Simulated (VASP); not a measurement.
The input files of a VASP run:

File KPOINTS:
```
Automatic mesh
0
Gamma
8 8 8
0 0 0
```

### INCAR
```
! general
SYSTEM =AuAl2
PREC   =Accurate
ENCUT  =480
LREAL  =.False.
LASPH  =.True.   ! aspherical one-centre terms

! electronic loop
EDIFF  =1E-7
NELM   =100   ! most electronic steps
ALGO   =Normal   ! blocked Davidson
LMAXMIX=6

! smearing
ISMEAR =1
SIGMA  =0.1   ! width (eV)

! functional
GGA    =PE   ! PBE

! ions
ISIF   =2   ! forces and stress, cell fixed

! output
LWAVE  =.False.
LCHARG =.False.
```

POSCAR:
```
AuAl2
1
    0.0000000000     3.0733364089     3.0279176442
    3.0733364089     0.0000000000     3.0279176442
    3.0733364089     3.0733364089     0.0000000000
Al Au
2 1
Direct
  0.2500000000   0.2500000000   0.2500000000
  0.7500000000   0.7500000000   0.7500000000
  0.0000000000   0.0000000000   0.0000000000
```

POTCAR, in this order: Al Au (PBE.64 set). Program: vasp_std.

Question: Translate this PBE calculation to Quantum ESPRESSO's pw.x.

Answer: One equivalent input (not run):
```
&CONTROL
  calculation = 'scf'
  pseudo_dir = './pseudo'
  outdir = './out'
  tprnfor = .true.
  tstress = .true.
/
&SYSTEM
  ibrav = 0
  nat = 3
  ntyp = 2
  ecutwfc = 76
  occupations = 'smearing'
  smearing = 'methfessel-paxton'
  degauss = 0.00735
  input_dft = 'pbe'
/
&ELECTRONS
  conv_thr = 7.3e-09
  electron_maxstep = 100
/
ATOMIC_SPECIES
  Al 26.982 Al.upf
  Au 196.967 Au.upf
CELL_PARAMETERS angstrom
     0.0000000    3.0733364    3.0279176
     3.0733364    0.0000000    3.0279176
     3.0733364    3.0733364    0.0000000
ATOMIC_POSITIONS crystal
  Al   0.2500000  0.2500000  0.2500000
  Al   0.7500000  0.7500000  0.7500000
  Au   0.0000000  0.0000000  0.0000000
K_POINTS automatic
  8 8 8 0 0 0
```
What does not carry over: the potentials are each code's own (VASP's PAW set, PseudoDojo norm-conserving files in pw.x), so ENCUT and ecutwfc are chosen apart and not converted; conv_thr bounds pw.x's estimated SCF error, while EDIFF bounds the energy change between steps.

The compound is AuAl2 in the fluorite structure. This cell was strained or had an atom moved on purpose.
